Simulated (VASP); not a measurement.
Output of a VASP run:

File OSZICAR:
```
       N       E                     dE             d eps       ncg     rms          rms(c)
DAV:   1     0.991373860995E+02    0.99137E+02   -0.73284E+03  4032   0.120E+03
DAV:   2    -0.166557702581E+02   -0.11579E+03   -0.10472E+03  4324   0.389E+02
DAV:   3    -0.233838699733E+02   -0.67281E+01   -0.62757E+01  4924   0.770E+01
DAV:   4    -0.235398698587E+02   -0.15600E+00   -0.15471E+00  4280   0.119E+01
DAV:   5    -0.235418548620E+02   -0.19850E-02   -0.19838E-02  4772   0.111E+00    0.233E+01
DAV:   6    -0.224815392302E+02    0.10603E+01   -0.11476E+00  4292   0.980E+00    0.108E+01
DAV:   7    -0.221615679019E+02    0.31997E+00   -0.83670E-01  4512   0.823E+00    0.520E-01
DAV:   8    -0.221556406010E+02    0.59273E-02   -0.83274E-03  4144   0.774E-01    0.295E-01
DAV:   9    -0.221538236664E+02    0.18169E-02   -0.14604E-03  4420   0.450E-01    0.469E-02
DAV:  10    -0.221538469744E+02   -0.23308E-04   -0.52817E-05  4456   0.658E-02    0.135E-02
DAV:  11    -0.221538299675E+02    0.17007E-04   -0.35569E-06  4380   0.217E-02    0.260E-03
DAV:  12    -0.221538275370E+02    0.24305E-05   -0.34878E-07  4152   0.716E-03    0.776E-04
DAV:  13    -0.221538273338E+02    0.20318E-06   -0.12643E-08  2116   0.112E-03    0.163E-04
DAV:  14    -0.221538273156E+02    0.18202E-07   -0.15224E-09  2056   0.465E-04
   1 F= -.22153827E+02 E0= -.22153500E+02  d E =-.981018E-03
```

File OUTCAR:
```
------------------------ aborting loop because EDIFF is reached ----------------------------------------
  FORCE on cell =-STRESS in cart. coord.  units (eV):
  Direction    XX          YY          ZZ          XY          YZ          ZX
  --------------------------------------------------------------------------------------
  Total        0.7914654      0.7914652      3.5252575      0.0000000      0.0000000      0.0000000
  in kB       44.4345914     44.4345779    197.9156215      0.0000000      0.0000000      0.0000000
  external PRESSURE =      95.5949302 kB  Pullay stress =       0.0000000 kB
  volume of cell :       28.54
      direct lattice vectors                 reciprocal lattice vectors
     1.377567040 -2.386015742  0.000000000     0.362958742 -0.209554359  0.000000000
     1.377567040  2.386015742  0.000000000     0.362958742  0.209554359  0.000000000
     0.000000000  0.000000000  4.341155117     0.000000000  0.000000000  0.230353437
 POSITION                                       TOTAL-FORCE (eV/Angst)
 -----------------------------------------------------------------------------------
      1.37757      0.79534      1.28529        -0.000000      0.000000     -3.597595
      1.37757     -0.79534      3.25587         0.000000     -0.000000      3.597595
 -----------------------------------------------------------------------------------
    total drift:                               -0.000000      0.000005      0.000002
  FREE ENERGIE OF THE ION-ELECTRON SYSTEM (eV)
  ---------------------------------------------------
  free  energy   TOTEN  =       -22.1538273156 eV

  energy  without entropy=      -22.1528462972  energy(sigma->0) =      -22.15350031
```
(Selected blocks of OUTCAR.)

**POSCAR**
```
Os
1
    1.3775670400    -2.3860157420     0.0000000000
    1.3775670400     2.3860157420     0.0000000000
    0.0000000000     0.0000000000     4.3411551170
Os
2
Direct
  0.3333330000   0.6666670000   0.2960706873
  0.6666670000   0.3333330000   0.7500000000
```

**Question.** Write an INCAR and KPOINTS that could have produced this output.

**Answer.** Several could match; the one computed here: the input of the run itself, PBE GGA, plane waves, VASP's PBE PAW potentials (set 64).

**INCAR**
```
ALGO = Normal
EDIFF = 1E-7
ENCUT = 480
GGA = PE
ISIF = 2
ISMEAR = 1
LASPH = .TRUE.
LCHARG = .FALSE.
LMAXMIX = 6
LREAL = .FALSE.
LWAVE = .FALSE.
NELM = 100
PREC = Accurate
SIGMA = 0.1
SYSTEM = Os
```

**KPOINTS**
```
Automatic mesh
0
gamma
  14 14 8
0 0 0
```

POTCAR, in this order: Os (PBE.64 set). Program: vasp_std.

The compound is Os in the hcp structure. This cell was strained or had an atom moved on purpose.
